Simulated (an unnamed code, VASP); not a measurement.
**Cross-check of Ta (Ta slab, plane (3, 1, 0)) between VASP and the unnamed code**

Wanted: the spread between two codes on one cell, functional and k mesh. Of the first pair: The structure shown is the start of the unnamed-code relaxation below; VASP solves that cell, so the two are compared at the walk's first step.

Program: the unnamed code. Level of theory: plane waves, with VASP 6.6.1 beside it; PBEsol. Results are calculated unless marked as measured.

## Step 1: Starting point

The cell holds 19 atoms: 19 Ta. Cell: a = 5.477 Å, b = 3.303 Å, c = 29.799 Å, α = 90.0°, β = 90.0°, γ = 72.5°. Vacuum lies along c.

## Step 2: unnamed code: relaxation, PBEsol

The unnamed code runs on its PAW soft_1 files.

The two programs are compared at the cell with which this relaxation starts, whose forces are those of its first step.

input.yaml

```yaml
crystal:
  lattice:
    - [5.4766761838, 0.0, 0.0]
    - [0.9957593061, 3.1488674087, 0.0]
    - [0.0, 0.0, 29.7985010762]
  atoms:
    - { symbol: Ta, position: [0.7999999998, 0.6000000001, 0.1677936748] }
    - { symbol: Ta, position: [0.1999999998, 0.9000000001, 0.2028411146] }
    - { symbol: Ta, position: [0.5999999998, 0.2000000001, 0.2378885543] }
    - { symbol: Ta, position: [0.9999999999, 0.5, 0.2729359941] }
    - { symbol: Ta, position: [0.3999999999, 0.8, 0.3079834338] }
    - { symbol: Ta, position: [0.7999999999, 0.1, 0.3430308735] }
    - { symbol: Ta, position: [0.1999999999, 0.4, 0.3780783133] }
    - { symbol: Ta, position: [0.5999999999, 0.7, 0.413125753] }
    - { symbol: Ta, position: [0.9999999999, 0.0, 0.4481731928] }
    - { symbol: Ta, position: [0.3999999999, 0.3, 0.4832206325] }
    - { symbol: Ta, position: [0.7999999999, 0.6, 0.5182680723] }
    - { symbol: Ta, position: [0.1999999999, 0.9, 0.553315512] }
    - { symbol: Ta, position: [0.5999999999, 0.2, 0.5883629517] }
    - { symbol: Ta, position: [1.0, 0.5, 0.6234103915] }
    - { symbol: Ta, position: [0.4, 0.8, 0.6584578312] }
    - { symbol: Ta, position: [0.8, 0.1, 0.693505271] }
    - { symbol: Ta, position: [0.2, 0.4, 0.7285527107] }
    - { symbol: Ta, position: [0.6, 0.7, 0.7636001505] }
    - { symbol: Ta, position: [0.0, 0.0, 0.7986475902] }
kpoints:
  mp_grid: { grid: [7, 7, 1] }
hamiltonian:
  xc: pbesol
  pseudopotentials: { kind: paw, paw: { folder: soft_1 }, xc_functional: pbe }
scf:
  occupations: { method: fermi_dirac, width: 0.1 }
relax:
  f_tol: 0.03
  max_steps: 80
  constraints: [{ sites: [0, 1, 2] }]
```

Command:

```
> dft run input.yaml --threads 4 --pin off --max-ram 15360MiB --backend cpu --events-out ev --progress --plain --runs-dir out
```

Numbers of over 12 decimals in the logs are rounded to 6 here.

The log of the run:

```text
Warning: crystal.symmetry: narrowed to the stabiliser of the relax constraints — unitary ops 4 → 2; lowered at sites 0, 1, 2, 16, 17, 18 (the operations that carried what is held of a site onto what its image site leaves free; the constrained walk keeps no symmetry that its constraints do not admit)
Engine: dft, aarch64-unknown-linux-gnu
Pseudopotentials: kind: paw
Pseudopotential: Ta, paw, valence charge 13, recommended cutoff 420 eV (normal), soft_1/Ta.paw
Functional definition: PBEsol
  exchange = pbesol_x
  correlation = pbesol_c
Crystal: 19 atoms, lattice volume = 513.885 Å³
Basis set: ecut = 420 eV, 10051 PW (Γ), exchange–correlation on 80×48×400 points (8 copies of the dense FFT grid, shifted against one another)
Bands: 149, of which v1, the nominal top of the filled ones, is band 124 counted from 1 (123 counted from 0)
Symmetry: 2 space group operations
k-points: 16 of 49 (time reversal used)
Non-local potential: Ta, projectors of the file, l = 0: 3, l = 1: 2, l = 2: 2, l = 3: 1
PAW form: soft (Blöchl's): semilocal exchange-correlation on the pseudo side does not see the compensation charge
PAW frozen core: Ta, regenerated for the run's functional, and the local potential with it (the file was generated under x = pbe(κ = 0.804, μ = 0.219515), c = pbe(β = 0.066725))
PAW one-centre angular grid: Ta, 590 points (default); XC on 64 Gauss nodes
Initial density: superposition of atomic densities (neutral atoms: chi_scale 0, normalization atom)
Initial wavefunctions: pseudopotential atomic-orbital guess
Functional: x = pbesol(κ = 0.804, μ = 0.123457), c = pbesol(β = 0.046)
SCF iter   1: F=—  HF=-186347.035088 eV  |F-HF|=—  |Δ(HF+E_count)|=         —  Δρ=5.34e-2  dr2=4.98e2  ethr=3.10e-3  ⟨swp⟩=9.2  Hψ=11381  notcnv=0  defer=14
preconditioner: auto → LDOS  [metal: Δε(μ)=0.034 eV  Ē_g=4.423 eV  σ=0.100 eV  W_gap=0.08  n_scr=114 (ndim 8)  ℏωp=16.0 eV  f_vac=0.270  D(μ)=15.87/eV (n_scr^D=112)  β→1.0]
SCF iter   2: F=—  HF=-186353.345713 eV  |F-HF|=—  |Δ(HF+E_count)|=    6.31e0  Δρ=7.45e-2  dr2=1.45e3  ethr=3.10e-3  ⟨swp⟩=16.1  Hψ=19890  notcnv=0  defer=37  recentre
SCF iter   3: F=—  HF=-186338.150190 eV  |F-HF|=—  |Δ(HF+E_count)|=    1.52e1  Δρ=3.00e-2  dr2=1.73e2  ethr=3.10e-3  ⟨swp⟩=13.4  Hψ=12656  notcnv=0  defer=18
SCF iter   4: F=—  HF=-186334.550336 eV  |F-HF|=—  |Δ(HF+E_count)|=    3.60e0  Δρ=5.56e-3  dr2=2.07e0  ethr=3.10e-3  ⟨swp⟩=7.8  Hψ=5392  notcnv=0  defer=30
SCF iter   5: F=—  HF=-186334.384708 eV  |F-HF|=—  |Δ(HF+E_count)|=   1.66e-1  Δρ=3.04e-3  dr2=1.74e-1  ethr=8.40e-4  ⟨swp⟩=4.6  Hψ=3804  notcnv=0  defer=22
SCF iter   6: F=—  HF=-186334.352592 eV  |F-HF|=—  |Δ(HF+E_count)|=   3.21e-2  Δρ=1.20e-3  dr2=6.64e-2  ethr=7.05e-5  ⟨swp⟩=2.8  Hψ=3671  notcnv=0  defer=19
SCF iter   7: F=—  HF=-186334.349331 eV  |F-HF|=—  |Δ(HF+E_count)|=   3.26e-3  Δρ=4.14e-4  dr2=3.64e-2  ethr=2.69e-5  ⟨swp⟩=2.6  Hψ=3291  notcnv=0  defer=17
SCF iter   8: F=—  HF=-186334.348676 eV  |F-HF|=—  |Δ(HF+E_count)|=   6.55e-4  Δρ=1.72e-4  dr2=5.87e-3  ethr=1.48e-5  ⟨swp⟩=1.4  Hψ=2451  notcnv=0  defer=16
SCF iter   9: F=—  HF=-186334.348266 eV  |F-HF|=—  |Δ(HF+E_count)|=   4.10e-4  Δρ=4.77e-5  dr2=6.51e-5  ethr=2.38e-6  ⟨swp⟩=2.1  Hψ=3028  notcnv=0  defer=16
SCF iter  10: F=—  HF=-186334.348474 eV  |F-HF|=—  |Δ(HF+E_count)|=   2.08e-4  Δρ=1.78e-5  dr2=5.06e-6  ethr=9.11e-9  ⟨swp⟩=6.2  Hψ=9199  notcnv=0
SCF iter  11: F=-186334.348475 eV  HF=-186334.348476 eV  |F-HF|=3.67e-7  |Δ(HF+E_count)|=   1.65e-6  Δρ=6.50e-6  dr2=5.95e-7  ethr=2.05e-9  ⟨swp⟩=2.2  Hψ=8581  notcnv=0
SCF 1 converged in 11 iterations: F = -186334.348475 eV  dr2 = 5.95e-7
  greatest PAW one-centre occupation: 0.999 electrons in one spin orbital (limit 2), on the Ta atom at site 15 (counted from 0), in its partial waves of l = 0
relax step   1: F+E_penalty+E_count = -186334.34847533 eV  Δ(F+E_penalty+E_count) = +0.000e0 eV  max|allowed force component| = 2.115e0 eV/Å  Δτ_max = 0.0000 Å  (11 SCF iters, dr2 threshold 2.25e-5 eV, accepted)
[...]
relax step   3: F+E_penalty+E_count = -186334.72174883 eV  Δ(F+E_penalty+E_count) = -5.376e-2 eV  max|allowed force component| = 2.415e-1 eV/Å  Δτ_max = 0.1938 Å  (8 SCF iters, dr2 threshold 8.17e-6 eV, accepted)
[...]
relax step   4: F+E_penalty+E_count = -186334.74490893 eV  Δ(F+E_penalty+E_count) = -2.316e-2 eV  max|allowed force component| = 1.036e-1 eV/Å  Δτ_max = 0.0962 Å  (7 SCF iters, dr2 threshold 3.64e-6 eV, accepted)
[...]
relax step   5: F+E_penalty+E_count = -186334.74757191 eV  Δ(F+E_penalty+E_count) = -2.663e-3 eV  max|allowed force component| = 2.698e-2 eV/Å  Δτ_max = 0.0435 Å  (7 SCF iters, dr2 threshold 1.97e-6 eV, accepted)
[...]
relax step   6: F+E_penalty+E_count = -186334.74757227 eV  Δ(F+E_penalty+E_count) = -3.623e-7 eV  max|allowed force component| = 2.700e-2 eV/Å  Δτ_max = 0.0000 Å  (3 SCF iters, accepted)
SCF converged after 3 iterations
Free energy (F): -186334.747572 eV
Harris-Foulkes:  -186334.747572 eV  (|F-HF|=5.33e-9)
Internal energy: -186333.970831 eV  (E = F + TS)
E sigma→0 (E₀):  -186334.359202 eV
Entropy (-TS):   -0.776741 eV (-40.881 meV/atom)
Fermi energy:    11.059005 eV
--- Per-component energies (eV) ---
  E_band       = -3852.119941
  E_kinetic    = 7473.625768
  E_local      = -199023.240482  (includes V_loc(G=0)·N_el)
  E_nonlocal   = -164.409473
  E_hartree    = 97141.766738
  E_xc         = -6051.686918
  E_vxc        = -4428.424551  (∫ρ·V_xc dr)
  E_paw        = -155443.748488  (= ΣΔE_a)
  E_vpaw       = -1993.236992  (= ΣTr[D̂ρ^β])
  E_aug_tail   = 0.001915  (compensation charges beyond the density's cutoff)
  E_ewald      = 69729.659566
  E_core_change = 4.060543  (= ΣΔE_core)
  E_smearing   = -0.776741  (= −TS)
  E_closure    = 0.000000  (closes the sum)
  Σ components = -186334.747572   (vs F -186334.747572, Δ=0.00e0)
--- Forces (eV/Å), atoms counted from 1 ---
  atom   1  Ta     0.04172130    -0.01319343     2.02448294
  atom   2  Ta    -0.53329644     0.16864314    -0.69681048
  atom   3  Ta     0.48859045    -0.15450587    -1.30237063
  atom   4  Ta     0.00508536    -0.00160813    -0.00606035
  atom   5  Ta     0.00012879    -0.00004073    -0.00862747
  atom   6  Ta    -0.00229804     0.00072670    -0.00806568
  atom   7  Ta    -0.00067123     0.00021226    -0.00788671
  atom   8  Ta     0.00109666    -0.00034679    -0.00711920
  atom   9  Ta     0.00051306    -0.00016224    -0.00134531
  atom  10  Ta     0.00017255    -0.00005457     0.00586319
  atom  11  Ta     0.00611127    -0.00193255     0.00937474
  atom  12  Ta     0.00664999    -0.00210291    -0.00138051
  atom  13  Ta     0.00223946    -0.00070818    -0.00411338
  atom  14  Ta     0.00357320    -0.00112995    -0.00816600
  atom  15  Ta    -0.00340668     0.00107729    -0.00207234
  atom  16  Ta    -0.01188975     0.00375987     0.00516430
  atom  17  Ta    -0.01607046     0.00508193     0.00415213
  atom  18  Ta    -0.01524791     0.00482181    -0.00285599
  atom  19  Ta     0.02699858    -0.00853770     0.00781576
  max |Σ_I F_I| component: 2.10e-5 eV/Å
--- Relaxed structure (6 steps of the walk, 6 accepted, 0 SCFs on fresh bases) ---
  F+E_penalty+E_count = -186334.74757227 eV   max|allowed force component| = 2.700e-2 eV/Å
  atoms:
    - { symbol: Ta, position: [0.800000, 0.600000, 0.167794] }
    - { symbol: Ta, position: [0.200000, 0.900000, 0.202841] }
    - { symbol: Ta, position: [0.600000, 0.200000, 0.237889] }
    - { symbol: Ta, position: [0.997986, 0.501007, 0.269931] }
    - { symbol: Ta, position: [0.394352, 0.802824, 0.306303] }
    - { symbol: Ta, position: [0.799300, 0.100350, 0.340646] }
    - { symbol: Ta, position: [0.198905, 0.400548, 0.375298] }
    - { symbol: Ta, position: [0.597404, 0.701298, 0.409722] }
    - { symbol: Ta, position: [0.996570, 0.00171495, 0.444218] }
    - { symbol: Ta, position: [0.396012, 0.301994, 0.478983] }
    - { symbol: Ta, position: [0.795333, 0.602333, 0.513549] }
    - { symbol: Ta, position: [0.195852, 0.902074, 0.548311] }
    - { symbol: Ta, position: [0.595077, 0.202461, 0.582962] }
    - { symbol: Ta, position: [0.995489, 0.502256, 0.616902] }
    - { symbol: Ta, position: [0.398664, 0.800668, 0.651511] }
    - { symbol: Ta, position: [0.797666, 0.101167, 0.687753] }
    - { symbol: Ta, position: [0.198848, 0.400576, 0.721090] }
    - { symbol: Ta, position: [0.609698, 0.695151, 0.756190] }
    - { symbol: Ta, position: [0.00691763, -0.00345881, 0.782650] }
```

Elapsed: 4.4 min, on 4 threads of Arm Neoverse V1, shared host; peak memory 2.1 GiB.

In the SCF lines HF is the Harris–Foulkes energy and dr2 the Hartree energy of the density residual, in eV; the loop may stop once dr2 is under the threshold and the program's other checks hold. Hψ counts applications of the Hamiltonian.

(Continued in part 2 of 3.)

[Lines on the potential files, build, host, timing and source positions are cut from VASP's logs without a mark.]

[Logs are printed without paths, hosts, clocks, repeated set-up lines and the standing remarks that a program may print on its own settings, such as how far it seeks lower states.]

[Hosts, paths, dates, database ids (printed as entryN), source tags and the programs' standing remarks are cut or masked in the printed files.]

[VASP runs that did not converge can be left out without a line of their own.]
